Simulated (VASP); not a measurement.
Output of a VASP run:

File OUTCAR:
```
 ion  position               nearest neighbor table
   1  0.250  0.250  0.250-   3 3.19   3 3.19   3 3.19   3 3.19   2 3.69   2 3.69   2 3.69   2 3.69
                             2 3.69   2 3.69
   2  0.750  0.750  0.750-   3 3.19   3 3.19   3 3.19   3 3.19   1 3.69   1 3.69   1 3.69   1 3.69
                             1 3.69   1 3.69
   3  0.000  0.000  0.000-   1 3.19   2 3.19   2 3.19   2 3.19   2 3.19   1 3.19   1 3.19   1 3.19
  LATTYP: Found a face centered cubic cell.
 ALAT       =     7.3702435172
 Subroutine PRICEL returns:
 Original cell was already a primitive cell.
 Subroutine GETGRP returns: Found 48 space group operations
The static configuration has the point symmetry O_h .
The dynamic configuration has the point symmetry O_h .
 Subroutine INISYM returns: Found 48 space group operations
 Subroutine IBZKPT returns following result:
 Found     10 irreducible k-points:

 Following reciprocal coordinates:
            Coordinates               Weight
  0.000000  0.000000  0.000000      1.000000
  0.200000  0.000000  0.000000      8.000000
  0.400000  0.000000  0.000000      8.000000
  0.200000  0.200000  0.000000      6.000000
  0.400000  0.200000  0.000000     24.000000
 -0.400000  0.200000  0.000000     24.000000
 -0.200000  0.200000  0.000000     12.000000
  0.400000  0.400000  0.000000      6.000000
 -0.400000  0.400000  0.000000     12.000000
 -0.400000  0.400000  0.200000     24.000000
   k-points           NKPTS =     10   k-points in BZ     NKDIM =     10   number of bands    NBANDS=     16
   number of dos      NEDOS =    301   number of ions     NIONS =      3
   total plane-waves  NPLWV =  64000
   dimension x,y,z NGX =    40 NGY =   40 NGZ =   40
   dimension x,y,z NGXF=    80 NGYF=   80 NGZF=   80
   ions per type =               2   1
   PREC   = accura    normal or accurate (medium, high low for compatibility)
   ISTART =      0    job   : 0-new  1-cont  2-samecut
   ICHARG =      2    charge: 1-file 2-atom 10-const
   ISPIN  =      1    spin polarized calculation?
   LNONCOLLINEAR =      F non collinear calculations
   LSORBIT =      F    spin-orbit coupling
   INIWAV =      1    electr: 0-lowe 1-rand  2-diag
   ENCUT  =  520.0 eV  38.22 Ry    6.18 a.u.   9.69  9.69  9.69*2*pi/ulx,y,z
   NELM   =    100;   NELMIN=  2; NELMDL= -5     # of ELM steps
   EDIFF  = 0.1E-05   stopping-criterion for ELM
   LREAL  =      F    real-space projection
   NLSPLINE    = F    spline interpolate recip. space projectors
   LMAXMIX     =    2 max onsite mixed and CHGCAR
   VOSKOWN=      0    Vosko Wilk Nusair interpolation
   EDIFFG = -.2E-01   stopping-criterion for IOM
   NSW    =     60    number of steps for IOM
   NBLOCK =      1;   KBLOCK =     60    inner block; outer block
   IBRION =      2    ionic relax: 0-MD 1-quasi-New 2-CG
   NFREE  =      1    steps in history (QN), initial steepest desc. (CG)
   ISIF   =      3    stress and relaxation
   ISYM   =      2    0-nonsym 1-usesym 2-fastsym
   TEIN   =    0.0    initial temperature
   TEBEG  =    0.0;   TEEND  =   0.0 temperature during run
   SMASS  =  -3.00    Nose mass-parameter (am)
   PSTRESS=    0.0 pullay stress
   NELECT =      24.0000    total number of electrons
   EFERMI =   0.00;   METHOD = LEGACY
   ISMEAR =     0;   SIGMA  =   0.05  broadening in eV -4-tet -1-fermi 0-gaus
   IALGO  =     38    algorithm
   LDIAG  =      T    sub-space diagonalisation (order eigenvalues)
   IMIX   =      4    mixing-type and parameters
     AMIX     =   0.40;   BMIX     =  1.00
     AMIX_MAG =   1.60;   BMIX_MAG =  1.00
     AMIN     =   0.10
   GGA     = CX    functional components
   VOSKOWN =     0    Vosko Wilk Nusair interpolation
   LHFCALC =     F    Hartree Fock is set to
   LHFONE  =     F    Hartree Fock one center treatment
   AEXX    =    0.0000 exact exchange contribution
   LUSE_VDW   =     T    switch on vdW DFT
   IVDW    =     0    specifies the selected vdW correction
   LEPSILON=     F    determine dielectric tensor
   LRPA    =     F    only Hartree local field effects (RPA)
  energy-cutoff  :      520.00
  volume of cell :      100.09
...
```

### OSZICAR
```
       N       E                     dE             d eps       ncg     rms          rms(c)
DAV:   1     0.164110197787E+03    0.16411E+03   -0.11338E+04   320   0.130E+03
DAV:   2     0.719299825788E+01   -0.15692E+03   -0.15374E+03   352   0.343E+02
DAV:   3    -0.468910118174E+01   -0.11882E+02   -0.11860E+02   600   0.749E+01
DAV:   4    -0.494417624166E+01   -0.25508E+00   -0.25501E+00   440   0.105E+01
DAV:   5    -0.495795641518E+01   -0.13780E-01   -0.13780E-01   536   0.146E+00    0.538E+00
DAV:   6    -0.365014108002E+01    0.13078E+01   -0.39987E+00   368   0.875E+00    0.481E+00
DAV:   7    -0.358254159165E+01    0.67599E-01   -0.10538E+00   400   0.392E+00    0.377E+00
DAV:   8    -0.360449801305E+01   -0.21956E-01   -0.23284E-01   352   0.223E+00    0.530E-01
DAV:   9    -0.359947568311E+01    0.50223E-02   -0.63283E-02   408   0.945E-01    0.472E-01
DAV:  10    -0.360431754388E+01   -0.48419E-02   -0.71989E-03   336   0.478E-01    0.989E-02
DAV:  11    -0.360479255949E+01   -0.47502E-03   -0.14173E-03   440   0.164E-01    0.548E-02
DAV:  12    -0.360511284260E+01   -0.32028E-03   -0.96618E-04   344   0.127E-01    0.499E-02
DAV:  13    -0.360511728304E+01   -0.44404E-05   -0.49115E-05   440   0.259E-02    0.569E-03
DAV:  14    -0.360511849763E+01   -0.12146E-05   -0.49636E-06   312   0.103E-02    0.622E-03
DAV:  15    -0.360511909836E+01   -0.60073E-06   -0.84749E-07   312   0.556E-03
   1 F= -.36051191E+01 E0= -.36051191E+01  d E =-.360512E+01
       N       E                     dE             d eps       ncg     rms          rms(c)
DAV:   1    -0.360694106325E+01   -0.18226E-02   -0.42840E-02   408   0.201E+00    0.300E-01
DAV:   2    -0.360566458505E+01    0.12765E-02   -0.41859E-03   496   0.561E-01    0.116E-01
DAV:   3    -0.360527941152E+01    0.38517E-03   -0.11133E-03   568   0.270E-01    0.971E-02
DAV:   4    -0.360528582367E+01   -0.64122E-05   -0.59493E-05   576   0.361E-02    0.460E-02
DAV:   5    -0.360528563529E+01    0.18838E-06   -0.70224E-05   600   0.451E-02    0.945E-03
DAV:   6    -0.360528517750E+01    0.45779E-06   -0.98107E-07   312   0.777E-03
   2 F= -.36052852E+01 E0= -.36052852E+01  d E =-.166079E-03
```

**OUTCAR**
```
------------------------ aborting loop because EDIFF is reached ----------------------------------------
  FORCE on cell =-STRESS in cart. coord.  units (eV):
  Direction    XX          YY          ZZ          XY          YZ          ZX
  --------------------------------------------------------------------------------------
  Total        0.0224473      0.0224473      0.0224473      0.0000000     -0.0000000      0.0000000
  in kB        0.3581029      0.3581029      0.3581029      0.0000000     -0.0000000      0.0000000
  external PRESSURE =       0.3581029 kB  Pullay stress =       0.0000000 kB
  volume of cell :      100.43
      direct lattice vectors                 reciprocal lattice vectors
     0.000000000  3.689314215  3.689314215    -0.135526543  0.135526543  0.135526543
     3.689314215  0.000000000  3.689314215     0.135526543 -0.135526543  0.135526543
     3.689314215  3.689314215  0.000000000     0.135526543  0.135526543 -0.135526543
  FREE ENERGIE OF THE ION-ELECTRON SYSTEM (eV)
  ---------------------------------------------------
  free  energy   TOTEN  =        -3.6052851775 eV

  energy  without entropy=       -3.6052851775  energy(sigma->0) =       -3.60528518

 reached required accuracy - stopping structural energy minimisation
```
(Selected blocks of OUTCAR.)

POSCAR:
```
K2S
1
    0.0000000000     3.6851217586     3.6851217586
    3.6851217586     0.0000000000     3.6851217586
    3.6851217586     3.6851217586     0.0000000000
K S
2 1
Direct
  0.2500000000   0.2500000000   0.2500000000
  0.7500000000   0.7500000000   0.7500000000
  1.0000000000   0.0000000000   0.0000000000
```

Task: Reconstruct the remaining input files.

Result: Several could match; the one computed here: the input of the run itself, vdW-DF-cx, plane waves, VASP's PBE PAW potentials (set 64).

File KPOINTS:
```
Automatic mesh
0
Gamma
5 5 5
0 0 0
```

### INCAR
```
AGGAC = 0.0
ALGO = Normal
EDIFF = 1E-6
EDIFFG = -0.02
ENCUT = 520
GGA = CX
IBRION = 2
ISIF = 3
ISMEAR = 0
LASPH = .True.
LCHARG = .False.
LREAL = .False.
LUSE_VDW = .True.
LWAVE = .False.
NELM = 100
NSW = 60
PREC = Accurate
SIGMA = 0.05
SYSTEM = K2S
```

POTCAR, in this order: K_sv S (PBE.64 set). Program: vasp_std.

The compound is K2S in the antifluorite structure. This run relaxes it. Symmetry was kept, so distortions that lower it aren't found. The start is the result of an earlier pass.
